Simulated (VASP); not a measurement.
```xyz
5
Lattice="3.9754 0.0004 -0.0006 1.9865 3.4440 -0.0011 0.0149 0.0260 9.8515" Properties=species:S:1:pos:R:3 pbc="T T T"
In     2.0008     1.1727     7.9819
In     3.9759     2.2978     1.8679
Se     0.0000     0.0000     0.0000
Se     1.9885     1.1495     3.1915
Se     3.9882     2.3209     6.6583
```

All values below come from r2SCAN meta-GGA, VASP's PBE PAW potentials (set 64) (plane waves; VASP 6.6.1). Settings: 400 eV cut-off, 7×7×3 Γ-centred mesh, tetrahedra with Blöchl corrections, potentials In_d Se.

The cores are frozen, which limits the accuracy of field gradients.

Question: Give the principal components of the electric field gradient (V/Å²) and the asymmetry η at each nucleus.

Answer: 
```
atom    Vxx    Vyy    Vzz     η
----  -----  -----  -----  ----
In1   -37.8  -37.7   75.5  0.00
In2   -37.8  -37.7   75.5  0.00
Se3    18.9   18.2  -37.1  0.02
Se4    31.6   31.3  -62.9  0.00
Se5    31.6   31.3  -62.9  0.00
```

The structure comes from a computed database's In2Se3 entry; how it stands against other phases isn't given here. It was relaxed first.
